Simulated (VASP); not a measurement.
# Ti3N3O (a cell with a defect) in VASP: relaxation of cell and atoms with PBEsol

Aim: the relaxation of cell and atoms of Ti3N3O (a cell with a defect) with PBEsol.

Everything below comes from runs of VASP 6.6.1. Logs are shortened: lines on timing, memory, paths and dates and some standing lists are left out, and cuts for length are marked.

## Step 1: The crystal as given

The cell holds a defect, 7 atoms: a = 4.240 Å, b = 4.240 Å, c = 4.240 Å, α = 90.00°, β = 90.00°, γ = 90.00°.

The cell was built by a generator and needn't be a form met in nature.

## Step 2: Relaxation of cell and atoms, PBEsol

Input file INCAR:

```
SYSTEM = Ti3N3O
  PREC = Accurate
  ENCUT = 600
  EDIFF = 1E-6
  ISMEAR = 1
  SIGMA = 0.2
  LREAL = .FALSE.
  LASPH = .TRUE.
  NELM = 60
  ALGO = Normal
  ISIF = 3
  LWAVE = .FALSE.
  LCHARG = .FALSE.
  GGA = PS
  IBRION = 2
  NSW = 40
  EDIFFG = -0.005
  KPAR = 4
```

Input file KPOINTS:

```
regular mesh
0
G
  10 10 10
  0 0 0
```

Input file POSCAR:

```
Ti3N3O
1.0
    4.2400000000      0.0000000000      0.0000000000
    0.0000000000      4.2400000000      0.0000000000
    0.0000000000      0.0000000000      4.2400000000
Ti N O
3 3 1
Direct
    0.0000000000      0.5000000000      0.5000000000
    0.5000000000      0.0000000000      0.5000000000
    0.5000000000      0.5000000000      0.0000000000
    0.5000000000      0.0000000000      0.0000000000
    0.0000000000      0.5000000000      0.0000000000
    0.0000000000      0.0000000000      0.5000000000
    0.5000000000      0.5000000000      0.5000000000
```

Potentials or basis: VASP PAW PBE potentials, release 64 (Ti_sv, N, O).

Started as:

```
> cat potpaw_PBE.64/Ti_sv/POTCAR potpaw_PBE.64/N/POTCAR potpaw_PBE.64/O/POTCAR > POTCAR
> mpirun -np 4 vasp_std > vasp.out
```

OUTCAR:

```text
SYSTEM = Ti3N3O
   PREC = Accurate
   ENCUT = 600
   EDIFF = 1E-6
   ISMEAR = 1
   LREAL = .FALSE.
   LASPH = .TRUE.
   NELM = 60
   ISIF = 3
   GGA = PS
   IBRION = 2
   NSW = 40
   EDIFFG = -0.005

 ion  position               nearest neighbor table
   1  0.000  0.500  0.500-   5 2.12   6 2.12   7 2.12   5 2.12   6 2.12   7 2.12
   2  0.500  0.000  0.500-   4 2.12   6 2.12   7 2.12   4 2.12   7 2.12   6 2.12
   3  0.500  0.500  0.000-   4 2.12   5 2.12   7 2.12   7 2.12   4 2.12   5 2.12
   4  0.500  0.000  0.000-   2 2.12   3 2.12   2 2.12   3 2.12
   5  0.000  0.500  0.000-   1 2.12   3 2.12   1 2.12   3 2.12
   6  0.000  0.000  0.500-   1 2.12   2 2.12   1 2.12   2 2.12
   7  0.500  0.500  0.500-   1 2.12   2 2.12   3 2.12   3 2.12   2 2.12   1 2.12

  LATTYP: Found a simple cubic cell.
 ALAT       =     4.2400000000

  Lattice vectors:

 A1 = (   4.2400000000,   0.0000000000,   0.0000000000)
 A2 = (   0.0000000000,   4.2400000000,   0.0000000000)
 A3 = (   0.0000000000,   0.0000000000,   4.2400000000)

Analysis of symmetry for initial positions (statically):
=====================================================================
 Subroutine PRICEL returns:
 Original cell was already a primitive cell.

 Routine SETGRP: Setting up the symmetry group for a
 simple cubic supercell.

 Subroutine GETGRP returns: Found 48 space group operations
 (whereof 48 operations were pure point group operations)
 out of a pool of 48 trial point group operations.

The static configuration has the point symmetry O_h .

Analysis of symmetry for dynamics (positions and initial velocities):
=====================================================================
 Subroutine PRICEL returns:
 Original cell was already a primitive cell.

 Routine SETGRP: Setting up the symmetry group for a
 simple cubic supercell.

 Subroutine GETGRP returns: Found 48 space group operations
 (whereof 48 operations were pure point group operations)
 out of a pool of 48 trial point group operations.

The dynamic configuration has the point symmetry O_h .

 Subroutine INISYM returns: Found 48 space group operations
 (whereof 48 operations are pure point group operations),
 and found     1 'primitive' translations

----------------------------------------------------------------------------------------

                                     Primitive cell

  volume of cell :      76.2250

  direct lattice vectors                    reciprocal lattice vectors
     4.240000000  0.000000000  0.000000000     0.235849057  0.000000000  0.000000000
     0.000000000  4.240000000  0.000000000     0.000000000  0.235849057  0.000000000
     0.000000000  0.000000000  4.240000000     0.000000000  0.000000000  0.235849057

  length of vectors
     4.240000000  4.240000000  4.240000000     0.235849057  0.235849057  0.235849057

  position of ions in fractional coordinates (direct lattice)
     0.000000000  0.500000000  0.500000000
     0.500000000  0.000000000  0.500000000
     0.500000000  0.500000000  0.000000000
     0.500000000  0.000000000  0.000000000
     0.000000000  0.500000000  0.000000000
     0.000000000  0.000000000  0.500000000
     0.500000000  0.500000000  0.500000000

  ion indices of the primitive-cell ions
   primitive index   ion index
                 1           1
                 2           2
                 3           3
                 4           4
                 5           5
                 6           6
                 7           7

----------------------------------------------------------------------------------------

 KPOINTS: regular mesh

Automatic generation of k-mesh.
 Grid dimensions read from file:
 generate k-points for:   10   10   10

 Generating k-lattice:

  Cartesian coordinates                     Fractional coordinates (reciprocal lattice)
     0.023584906  0.000000000  0.000000000     0.100000000  0.000000000  0.000000000
     0.000000000  0.023584906  0.000000000     0.000000000  0.100000000  0.000000000
     0.000000000  0.000000000  0.023584906     0.000000000  0.000000000  0.100000000

  Length of vectors
     0.023584906  0.023584906  0.023584906

  Shift w.r.t. Gamma in fractional coordinates (k-lattice)
     0.000000000  0.000000000  0.000000000

 Subroutine IBZKPT returns following result:
 ===========================================

 Found     56 irreducible k-points:

 Following reciprocal coordinates:
            Coordinates               Weight
  0.000000  0.000000  0.000000      1.000000
  0.100000  0.000000  0.000000      6.000000
  0.200000  0.000000  0.000000      6.000000
  0.300000  0.000000  0.000000      6.000000
  0.400000  0.000000  0.000000      6.000000
  0.500000  0.000000  0.000000      3.000000
[... 16 lines left out ...]
  0.200000  0.100000  0.100000     24.000000
  0.300000  0.100000  0.100000     24.000000
 [... further k-points ...]
   k-points           NKPTS =     56   k-points in BZ     NKDIM =     56   number of bands    NBANDS=     34
   number of dos      NEDOS =    301   number of ions     NIONS =      7
   total plane-waves  NPLWV =  46656
   dimension x,y,z NGX =    36 NGY =   36 NGZ =   36
   dimension x,y,z NGXF=    72 NGYF=   72 NGZF=   72
   ions per type =               3   3   1
   NGX,Y,Z   is equivalent  to a cutoff of  14.12, 14.12, 14.12 a.u.
   NGXF,Y,Z  is equivalent  to a cutoff of  28.23, 28.23, 28.23 a.u.
 SYSTEM =  Ti3N3O
   PREC   = accura    normal or accurate (medium, high low for compatibility)
   ISTART =      0    job   : 0-new  1-cont  2-samecut
   ICHARG =      2    charge: 1-file 2-atom 10-const
   ISPIN  =      1    spin polarized calculation?
   LNONCOLLINEAR =      F non collinear calculations
   LSORBIT =      F    spin-orbit coupling
   LASPH  =      T    aspherical Exc in radial PAW
   ENCUT  =  600.0 eV  44.10 Ry    6.64 a.u.   8.47  8.47  8.47*2*pi/ulx,y,z
   NELM   =     60;   NELMIN=  2; NELMDL= -5     # of ELM steps
   EDIFF  = 0.1E-05   stopping-criterion for ELM
   LREAL  =      F    real-space projection
   EDIFFG = -.5E-02   stopping-criterion for IOM
   NSW    =     40    number of steps for IOM
   IBRION =      2    ionic relax: 0-MD 1-quasi-New 2-CG
   NFREE  =      1    steps in history (QN), initial steepest desc. (CG)
   ISIF   =      3    stress and relaxation
   ISYM   =      2    0-nonsym 1-usesym 2-fastsym
   POTIM  = 0.5000    time-step for ionic-motion
   TEBEG  =    0.0;   TEEND  =   0.0 temperature during run
   PSTRESS=    0.0 pullay stress
   NELECT =      57.0000    total number of electrons
   NUPDOWN=      -1.0000    fix difference up-down
   EMIN   =  10.00;   EMAX   =-10.00  energy-range for DOS
   EFERMI =   0.00;   METHOD = LEGACY
   ISMEAR =     1;   SIGMA  =   0.20  broadening in eV -4-tet -1-fermi 0-gaus
   EFERMI_NEDOS =   21; number of points for ismear=-14 and -15
   IALGO  =     38    algorithm
   IMIX   =      4    mixing-type and parameters
     AMIX     =   0.40;   BMIX     =  1.00
     AMIX_MAG =   1.60;   BMIX_MAG =  1.00
  volume/ion in A,a.u.               =      10.89        73.48
  Fermi-wavevector in a.u.,A,eV,Ry     =   1.485938  2.808015 30.041810  2.208011
  Thomas-Fermi vector in A             =   2.599287
   LORBIT       =      0    0 simple, 1 ext, 2 COOP (PROOUT), +10 PAW based schemes
   GGA     = PS    functional components
   LHFCALC =     F    Hartree Fock is set to
   AEXX    =    0.0000 exact exchange contribution
   IVDW    =     0    specifies the selected vdW correction
   LEPSILON=     F    determine dielectric tensor
   LRPA    =     F    only Hartree local field effects (RPA)
 conjugate gradient relaxation of ions
 non-spin polarized calculation
 Methfessel and Paxton  Order N= 1 SIGMA  =   0.20
  energy-cutoff  :      600.00
  volume of cell :       76.23
 maximum number of plane-waves:      2562
 NGX is ok and might be reduce to    36
   NGX = 17   NGY = 17   NGZ = 17

--------------------------------------- Ionic step        1  -------------------------------------------

 number of electron      56.9999996 magnetization

 Free energy of the ion-electron system (eV)
  ---------------------------------------------------
  ext. energy  EPLUGINS =         0.00000000
  ---------------------------------------------------
  free energy    TOTEN  =       -66.71514170 eV

  energy without entropy =      -66.72401877  energy(sigma->0) =      -66.71810072

------------------------ aborting loop because EDIFF is reached ----------------------------------------

  FORCE on cell =-STRESS in cart. coord.  units (eV):
  Direction    XX          YY          ZZ          XY          YZ          ZX
  --------------------------------------------------------------------------------------
  -------------------------------------------------------------------------------------
  Total       -9.5199782     -9.5199782     -9.5199782      0.0000000     -0.0000000      0.0000000
  in kB     -200.1008650   -200.1008650   -200.1008650      0.0000000     -0.0000000      0.0000000
  external PRESSURE =    -200.1008650 kB  Pullay stress =       0.0000000 kB
[... 231 lines left out ...]
  energy  without entropy=      -67.1846014146  energy(sigma->0) =      -67.17999936

--------------------------------------- Ionic step        7  -------------------------------------------

 number of electron      57.0000004 magnetization

 Free energy of the ion-electron system (eV)
  ---------------------------------------------------
  ext. energy  EPLUGINS =         0.00000000
  ---------------------------------------------------
  free energy    TOTEN  =       -67.17785505 eV

  energy without entropy =      -67.18469996  energy(sigma->0) =      -67.18013669

 E-fermi :   8.5370     XC(G=0): -12.5828

 val. band max:        8.5118318178   @ k =   0.5000   0.2000   0.2000
 cond. band min:       8.5632798030   @ k =   0.5000   0.4000   0.2000
 fundamental gap:      0.0514479852
 Fermi energy:         8.5370144145

 k-point     1 :       0.0000    0.0000    0.0000
  band No.  band energies     occupation
      1     -48.6251      2.00000
      2     -48.4791      2.00000
      3     -48.4791      2.00000
      4     -25.3672      2.00000
      5     -25.3672      2.00000
      6     -25.3672      2.00000
[... 877 lines left out ...]
     33      10.6363     -0.00000
     34      11.0949     -0.00000

 [... further k-points ...]

------------------------ aborting loop because EDIFF is reached ----------------------------------------

  FORCE on cell =-STRESS in cart. coord.  units (eV):
  Direction    XX          YY          ZZ          XY          YZ          ZX
  --------------------------------------------------------------------------------------
  -------------------------------------------------------------------------------------
  Total       -0.0078004     -0.0078004     -0.0078004      0.0000000      0.0000000      0.0000000
  in kB       -0.1800141     -0.1800141     -0.1800141      0.0000000      0.0000000      0.0000000
  external PRESSURE =      -0.1800141 kB  Pullay stress =       0.0000000 kB
[... 22 lines left out ...]
  FREE ENERGIE OF THE ION-ELECTRON SYSTEM (eV)
  ---------------------------------------------------
  free  energy   TOTEN  =       -67.1778550489 eV

  energy  without entropy=      -67.1846999598  energy(sigma->0) =      -67.18013669

 reached required accuracy - stopping structural energy minimisation
```

Wall time 6.3 min (4 MPI ranks of Intel Xeon Platinum 8375C at 2.90GHz (Ice Lake), shared host); peak memory 0.3 GiB.

What came out:

```yaml
Free_energy: -67.1779 eV
Relaxed_volume: 9.92 Å³/atom
Relaxed_cell: a = 4.110 Å, b = 4.110 Å, c = 4.110 Å, α = 90.00°, β = 90.00°, γ = 90.00°
Space_group_after_relaxing_to_0.05_Å: Pm-3m (No. 221)
Energy_gained_by_relaxing: 66.1 meV/atom
Ionic_steps: 7
Pressure_after_relaxing: 0.0 GPa
Band_gap_on_the_k_mesh: none (metal or under the smearing width)
```

Step by step:
| step | energy change (eV) | largest force (eV/Å) | pressure (GPa) | volume (Å³) |
| --- | --- | --- | --- | --- |
| 1 | 0.0000 | 0.0000 | -20.01 | 76.23 |
| 2 | 0.2899 | 0.0000 | 36.67 | 62.18 |
| 3 | -0.4624 | 0.0000 | -0.61 | 69.58 |
| 4 | -0.4627 | 0.0000 | -0.09 | 69.44 |
| 5 | -0.4626 | 0.0000 | 0.41 | 69.31 |
| 6 | -0.4626 | 0.0000 | -0.40 | 69.54 |
| 7 | -0.4627 | 0.0000 | -0.02 | 69.43 |

Final structure:
```xyz
7
Lattice="4.1100 0.0000 0.0000 0.0000 4.1100 0.0000 0.0000 0.0000 4.1100" Properties=species:S:1:pos:R:3 pbc="T T T"
Ti    0.0000    2.0550    2.0550
Ti    2.0550    0.0000    2.0550
Ti    2.0550    2.0550    0.0000
N     2.0550    0.0000    0.0000
N     0.0000    2.0550    0.0000
N     0.0000    0.0000    2.0550
O     2.0550    2.0550    2.0550
```

Caveat: the PAW data sets were made with another functional, which shifts forces and pressure a little; an odd number of electrons without spin polarisation forces a metal; a magnetic or distorted state may lie lower; semilocal functionals often make such compounds metallic where correlation or magnetic order opens a gap, which also shifts bond lengths.
